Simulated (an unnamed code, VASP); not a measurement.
# GaAs (GaAs(110)) in two plane-wave programs

Wanted: the spread between two codes on one cell, functional and k mesh. The structure shown is the end of the VASP relaxation below.

Calculated with the unnamed code; plane waves, with VASP 6.6.1 beside it; single point at PBE and band structure at PBE.

## (1) The structure

The cell holds 18 atoms: 9 Ga and 9 As. Its edges and angles: a = 4.114 Å, b = 5.818 Å, c = 32.219 Å, α = 90.0°, β = 90.0°, γ = 90.0°. It derives from GaAs. As first built, before any earlier steps moved the atoms: 9 layers, strained by +1 % in the plane. Vacuum lies along c.

## (2) VASP: relaxation, PBE

This run makes the geometry at which the two programs are then compared.

Lines of VASP's logs that name or quote its potential files are left out.

The input, INCAR:

```
SYSTEM = GaAs
PREC = Normal
ENCUT = 320
EDIFF = 1E-05
NELM = 120
ISMEAR = 0
SIGMA = 0.03
LREAL = Auto
ALGO = Fast
GGA = PE
NBANDS = 54
LORBIT = 11
LWAVE = .FALSE.
LCHARG = .FALSE.
KPAR = 2
NCORE = 2
IBRION = 2
NSW = 60
ISIF = 2
EDIFFG = -0.03
POTIM = 0.4
MAXMIX = 40
IDIPOL = 3
LDIPOL = .TRUE.
DIPOL = 0.5 0.5 0.5
```

The input, POSCAR:

```
GaAs
1.0
    4.1141877129      0.0000000000      0.0000000000
    0.0000000000      5.8183400617      0.0000000000
    0.0000000000      0.0000000000     32.2185720984
Ga As
9 9
Direct
    0.0000000000      0.0000000000      0.2483039900
    0.5000000000      0.5000000000      0.3112279900
    0.0000000000      0.0000000000      0.3741519900
    0.5000000000      0.5000000000      0.4370760000
    0.0000000000      0.0000000000      0.5000000000
    0.5000000000      0.5000000000      0.5629240000
    0.0000000000      0.0000000000      0.6258480100
    0.5000000000      0.5000000000      0.6887720100
    0.0000000000      0.0000000000      0.7516960100
    0.0000000000      0.7500000000      0.3112279900
    0.5000000000      0.2500000000      0.2483039900
    0.0000000000      0.7500000000      0.4370760000
    0.5000000000      0.2500000000      0.3741519900
    0.0000000000      0.7500000000      0.5629240000
    0.5000000000      0.2500000000      0.5000000000
    0.0000000000      0.7500000000      0.6887720100
    0.5000000000      0.2500000000      0.6258480100
    0.5000000000      0.2500000000      0.7516960100
```

The input, KPOINTS:

```
Automatic mesh
0
Gamma
6 4 1
0 0 0
```

The projector-augmented-wave data sets are Ga and As (PBE family, release 64).

Started as:

```bash
> mpirun -np 4 vasp_std
```

Numbers of over 12 decimals in the logs are rounded to 6 here.

Output:

```text
[banner, memory and clock lines left out]
running    4 mpi-ranks, on    1 nodes
 distrk:  each k-point on    2 cores,    2 groups
 distr:  one band on    2 cores,    1 groups

 POSCAR found type information on POSCAR GaAs
 POSCAR found :  2 types and      18 ions
 LDA part: xc-table for (Slater+PW92), standard interpolation
 POSCAR, INCAR and KPOINTS ok, starting setup
 FFT: planning ... GRIDC
 FFT: planning ... GRID_SOFT
 FFT: planning ... GRID
 WAVECAR not read
 entering main loop
       N       E                     dE             d eps       ncg     rms          rms(c)
DAV:   1     0.302224174190E+03    0.30222E+03   -0.18498E+04  1296   0.686E+02
DAV:   2    -0.364972886559E+02   -0.33872E+03   -0.32687E+03  1744   0.147E+02
DAV:   3    -0.721148251366E+02   -0.35618E+02   -0.35146E+02  1562   0.500E+01
DAV:   4    -0.734583565266E+02   -0.13435E+01   -0.13394E+01  1672   0.110E+01
DAV:   5    -0.735020011855E+02   -0.43645E-01   -0.43621E-01  1640   0.188E+00    0.105E+01
RMM:   6    -0.716902307781E+02    0.18118E+01   -0.21157E+00  1296   0.312E+00    0.602E+00
RMM:   7    -0.714506040123E+02    0.23963E+00   -0.26183E+00  1300   0.341E+00    0.155E+00
RMM:   8    -0.714102088637E+02    0.40395E-01   -0.42370E-01  1297   0.170E+00    0.517E-01
RMM:   9    -0.713900343198E+02    0.20175E-01   -0.29852E-02  1317   0.551E-01    0.211E-01
RMM:  10    -0.713905270124E+02   -0.49269E-03   -0.17160E-02  1338   0.301E-01    0.113E-01
RMM:  11    -0.713913091464E+02   -0.78213E-03   -0.26369E-03  1310   0.150E-01    0.513E-02
RMM:  12    -0.713918048727E+02   -0.49573E-03   -0.10488E-03  1322   0.903E-02    0.483E-02
RMM:  13    -0.713919536149E+02   -0.14874E-03   -0.83176E-04  1308   0.614E-02    0.170E-02
RMM:  14    -0.713921703603E+02   -0.21675E-03   -0.21506E-04  1301   0.320E-02    0.120E-02
RMM:  15    -0.713922914559E+02   -0.12110E-03   -0.42465E-05  1022   0.166E-02    0.692E-03
RMM:  16    -0.713923366861E+02   -0.45230E-04   -0.27965E-05   940   0.113E-02    0.277E-03
RMM:  17    -0.713923657004E+02   -0.29014E-04   -0.10712E-05   893   0.623E-03    0.179E-03
RMM:  18    -0.713923887025E+02   -0.23002E-04   -0.36132E-06   677   0.358E-03    0.113E-03
RMM:  19    -0.713924288630E+02   -0.40161E-04   -0.31531E-06   645   0.342E-03    0.123E-03
RMM:  20    -0.713924385958E+02   -0.97328E-05   -0.33634E-07   460   0.218E-03
   1 F= -.71392439E+02 E0= -.71392386E+02  d E =-.713924E+02
[... from here on, the cycles between the ionic steps are left out ...]
   2 F= -.71774476E+02 E0= -.71774476E+02  d E =-.382037E+00
   3 F= -.72204281E+02 E0= -.72204281E+02  d E =-.811842E+00
  10 F= -.72786887E+02 E0= -.72786887E+02  d E =-.266330E-01
  11 F= -.72797524E+02 E0= -.72797524E+02  d E =-.106368E-01
  12 F= -.72797627E+02 E0= -.72797627E+02  d E =-.107404E-01
  13 F= -.72801365E+02 E0= -.72801365E+02  d E =-.373782E-02
  14 F= -.72801696E+02 E0= -.72801696E+02  d E =-.406891E-02
  15 F= -.72804181E+02 E0= -.72804181E+02  d E =-.248494E-02
  16 F= -.72804661E+02 E0= -.72804661E+02  d E =-.296442E-02
  17 F= -.72806754E+02 E0= -.72806754E+02  d E =-.209320E-02
  18 F= -.72807049E+02 E0= -.72807049E+02  d E =-.238875E-02
  19 F= -.72808193E+02 E0= -.72808193E+02  d E =-.114335E-02
  20 F= -.72808289E+02 E0= -.72808289E+02  d E =-.123958E-02
 curvature:  -5.70 expect dE=-0.205E-02 dE for cont linesearch -0.284E-05
 trial: gam= 0.57930 g(F)=  0.359E-03 g(S)=  0.000E+00 ort = 0.265E-04 (trialstep = 0.361E+01)
 search vector abs. value=  0.864E-03
 bond charge predicted
       N       E                     dE             d eps       ncg     rms          rms(c)
DAV:   1    -0.728085210024E+02   -0.23828E-03   -0.10690E-01  1308   0.990E-01    0.104E-01
RMM:   2    -0.728089398714E+02   -0.41887E-03   -0.63109E-03  1296   0.231E-01    0.310E-02
RMM:   3    -0.728090550614E+02   -0.11519E-03   -0.10663E-03  1301   0.981E-02    0.322E-02
RMM:   4    -0.728091039566E+02   -0.48895E-04   -0.16215E-04  1330   0.387E-02    0.197E-02
RMM:   5    -0.728091112089E+02   -0.72523E-05   -0.31810E-05   993   0.180E-02
  21 F= -.72809111E+02 E0= -.72809111E+02  d E =-.822195E-03
 trial-energy change:   -0.000822  1 .order   -0.000835   -0.001353   -0.000318
 step:   4.7186(harm=  4.7186)  dis= 0.00728  next Energy=   -72.809173 (dE=-0.884E-03)
 reached required accuracy - stopping structural energy minimisation
```

Hardware: 4 MPI ranks of Intel Xeon 6975P-C (Granite Rapids), shared host.

Parts of OUTCAR (step 2):

```text
ion  position               nearest neighbor table
   1  0.000  0.000  0.248-  10 2.50  11 2.52  11 2.52
   2  0.500  0.500  0.311-  11 2.50  13 2.50  10 2.52  10 2.52
   3  0.000  0.000  0.374-  10 2.50  12 2.50  13 2.52  13 2.52
   4  0.500  0.500  0.437-  15 2.50  13 2.50  12 2.52  12 2.52
   5  0.000  0.000  0.500-  12 2.50  14 2.50  15 2.52  15 2.52
   6  0.500  0.500  0.563-  15 2.50  17 2.50  14 2.52  14 2.52
   7  0.000  0.000  0.626-  16 2.50  14 2.50  17 2.52  17 2.52
   8  0.500  0.500  0.689-  17 2.50  18 2.50  16 2.52  16 2.52
   9  0.000  0.000  0.752-  16 2.50  18 2.52  18 2.52
  10  0.000  0.750  0.311-   1 2.50   3 2.50   2 2.52   2 2.52
  11  0.500  0.250  0.248-   2 2.50   1 2.52   1 2.52
  12  0.000  0.750  0.437-   5 2.50   3 2.50   4 2.52   4 2.52
  13  0.500  0.250  0.374-   2 2.50   4 2.50   3 2.52   3 2.52
  14  0.000  0.750  0.563-   5 2.50   7 2.50   6 2.52   6 2.52
  15  0.500  0.250  0.500-   4 2.50   6 2.50   5 2.52   5 2.52
  16  0.000  0.750  0.689-   7 2.50   9 2.50   8 2.52   8 2.52
  17  0.500  0.250  0.626-   8 2.50   6 2.50   7 2.52   7 2.52
  18  0.500  0.250  0.752-   8 2.50   9 2.52   9 2.52

  LATTYP: Found a simple orthorhombic cell.
 ALAT       =     4.1141877129
 B/A-ratio  =     1.4142135624
 C/A-ratio  =     7.8310894754

 Subroutine GETGRP returns: Found  4 space group operations
 (whereof  4 operations were pure point group operations)

The static configuration has the point symmetry C_2v.

 Found     12 irreducible k-points:

   k-points           NKPTS =     12   k-points in BZ     NKDIM =     12   number of bands    NBANDS=     54

   dimension x,y,z NGX =    18 NGY =   28 NGZ =  144
   dimension x,y,z NGXF=    36 NGYF=   56 NGZF=  288

   ENCUT  =  320.0 eV  23.52 Ry    4.85 a.u.   6.00  8.49 46.99*2*pi/ulx,y,z

   NELECT =      72.0000    total number of electrons

 k-points in reciprocal lattice and weights: Automatic mesh
   0.00000000  0.00000000  0.00000000       0.042
   0.16666667  0.00000000  0.00000000       0.083
   0.33333333  0.00000000  0.00000000       0.083
   0.50000000  0.00000000  0.00000000       0.042
   0.00000000  0.25000000  0.00000000       0.083
   0.16666667  0.25000000  0.00000000       0.167
   0.33333333  0.25000000  0.00000000       0.167
   0.50000000  0.25000000  0.00000000       0.083
   0.00000000  0.50000000  0.00000000       0.042
   0.16666667  0.50000000  0.00000000       0.083
   0.33333333  0.50000000  0.00000000       0.083
   0.50000000  0.50000000  0.00000000       0.042

 dipolmoment           0.000000      0.000000      0.000000 electrons x Angstroem

 average (electrostatic) potential at core
       1 -18.4486       2 -18.2255       3 -18.2546       4 -18.2479       5 -18.2520
       6 -18.2479       7 -18.2546       8 -18.2255       9 -18.4486      10 -55.0953
      11 -54.7655      12 -55.0774      13 -55.0428      14 -55.0774      15 -55.0634
      16 -55.0953      17 -55.0428      18 -54.7655

 E-fermi :  -0.8143

 k-point     1 :       0.0000    0.0000    0.0000
  band No.  band energies     occupation
    ...
     32      -1.2527      2.00000
     33      -1.1747      2.00000
     34      -1.1364      2.00000
     35      -1.0429      2.00000
     36      -0.9487      2.00000
     37      -0.3325      0.00000
     38       0.4475      0.00000
     39       0.6145      0.00000
     40       0.7016      0.00000
     41       0.8250      0.00000
    ...

 k-point     2 :       0.1667    0.0000    0.0000
  band No.  band energies     occupation
    ...
     32      -2.0499      2.00000
     33      -1.7931      2.00000
     34      -1.7273      2.00000
     35      -1.4938      2.00000
     36      -1.2268      2.00000
     37       0.7691      0.00000
     38       1.1260      0.00000
     39       1.1697      0.00000
     40       1.5918      0.00000
     41       1.5944      0.00000
    ...

 k-point     3 :       0.3333    0.0000    0.0000
  band No.  band energies     occupation
    ...
     32      -2.5602      2.00000
     33      -2.4102      2.00000
     34      -2.1349      2.00000
     35      -1.8475      2.00000
     36      -1.4935      2.00000
     37       0.4411      0.00000
     38       0.5926      0.00000
     39       0.9307      0.00000
     40       1.2376      0.00000
     41       1.3316      0.00000
    ...

  Total       -5.8499621     -3.4903013     -0.4946464      0.0000000      0.0000000      0.0000000
  in kB      -12.1527382     -7.2507680     -1.0275806      0.0000000      0.0000000      0.0000000
  external PRESSURE =      -6.8103623 kB  Pullay stress =       0.0000000 kB

  energy-cutoff  :      320.00
  volume of cell :      771.24
      direct lattice vectors                 reciprocal lattice vectors
     4.114187713  0.000000000  0.000000000     0.243061345  0.000000000  0.000000000
     0.000000000  5.818340062  0.000000000     0.000000000  0.171870325  0.000000000
     0.000000000  0.000000000 32.218572098     0.000000000  0.000000000  0.031037999

 POSITION                                       TOTAL-FORCE (eV/Angst)
 -----------------------------------------------------------------------------------
      4.11419      0.34806      8.46475         0.000000      0.012135     -0.006955
      2.05709      2.82110      9.92687         0.000000     -0.004738      0.007195
      0.00000      5.76861     12.06867         0.000000      0.005128      0.006733
      2.05709      2.85937     14.06740         0.000000     -0.011967     -0.009073
      0.00000      5.78036     16.10929         0.000000     -0.014087      0.000000
      2.05709      2.85937     18.15117         0.000000     -0.011967      0.009073
      0.00000      5.76861     20.14990        -0.000000      0.005128     -0.006733
      2.05709      2.82110     22.29171         0.000000     -0.004738     -0.007195
      4.11419      0.34806     23.75382         0.000000      0.012135      0.006955
      0.00000      4.26884     10.03698        -0.000000      0.006270      0.003737
      2.05709      1.54184      7.76111         0.000000     -0.001449      0.016111
      4.11419      4.30318     14.08941         0.000000      0.011946     -0.003224
      2.05709      1.40612     12.02304         0.000000     -0.001962      0.009739
      4.11419      4.30318     18.12916         0.000000      0.011946      0.003224
      2.05709      1.40506     16.10929         0.000000     -0.016637      0.000000
      4.11419      4.26884     22.18159         0.000000      0.006270     -0.003737
      2.05709      1.40612     20.19553        -0.000000     -0.001962     -0.009739
      2.05709      1.54184     24.45747         0.000000     -0.001449     -0.016111
 -----------------------------------------------------------------------------------
    total drift:                                0.000000      0.081438      0.000003

  FREE ENERGIE OF THE ION-ELECTRON SYSTEM (eV)
  ---------------------------------------------------
  free  energy   TOTEN  =       -72.8091112089 eV

  energy  without entropy=      -72.8091112089  energy(sigma->0) =      -72.80911121

 reached required accuracy - stopping structural energy minimisation

 vacuum level on the upper side and lower side of the slab         4.011         4.011

 total charge
# of ion       s       p       d       tot
------------------------------------------
    1        1.153   0.952   0.092   2.198
    2        1.082   1.080   0.118   2.280
    3        1.084   1.090   0.116   2.290
    4        1.085   1.093   0.117   2.295
    5        1.084   1.098   0.118   2.301
    6        1.085   1.093   0.117   2.295
    7        1.084   1.090   0.116   2.290
    8        1.082   1.080   0.118   2.280
    9        1.153   0.952   0.092   2.198
   10        1.221   1.546   0.025   2.792
   11        1.265   1.457   0.022   2.743
   12        1.218   1.550   0.024   2.792
   13        1.220   1.541   0.024   2.785
   14        1.218   1.550   0.024   2.792
   15        1.218   1.548   0.024   2.791
   16        1.221   1.546   0.025   2.792
   17        1.220   1.541   0.024   2.785
   18        1.265   1.457   0.022   2.743
--------------------------------------------------
tot         20.959  23.263   1.219  45.441

[... 3 further parts left out ...]
```

The data set Ga keeps the semicore shell frozen, which is cheaper and a little less accurate. The run keeps the 4 symmetry operations of its start, so it cannot find a distortion of lower symmetry.

(Continued in part 2 of 3.)

[Lines on the potential files, build, host, timing and source positions are cut from VASP's logs without a mark.]

[Logs are printed without paths, hosts, clocks, repeated set-up lines and the standing remarks that a program may print on its own settings, such as how far it seeks lower states.]

[Hosts, paths, dates, database ids (printed as entryN), source tags and the programs' standing remarks are cut or masked in the printed files.]
